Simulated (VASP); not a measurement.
Here is the system:

```yaml
crystal:
  lattice:
    - [0.00000, 3.14222, 3.14222]
    - [3.14222, 0.00000, 3.14222]
    - [3.14222, 3.14222, 0.00000]
  atoms:
    - { symbol: Mg, position: [0.25000, 0.25000, 0.25000] }
    - { symbol: Mg, position: [0.75000, 0.75000, 0.75000] }
    - { symbol: Si, position: [0.00000, 0.00000, 0.00000] }
```

All values below come from RPBE GGA, VASP's PBE PAW potentials (set 64) (plane waves; VASP). Run with 520 eV cut-off, 6×6×6 Γ-centred mesh, Gaussian smearing of 0.050 eV, potentials Mg Si.

Task: Give the stress tensor in GPa (positive for a compressed cell).

Result: 
```
3.52  0.00  0.00
0.00  3.52  0.00
0.00  0.00  3.52
```
The pressure is its mean diagonal, 3.52 GPa.

The compound is Mg2Si in the antifluorite structure. This cell is one point of a volume scan, at 0.94 of the reference volume.
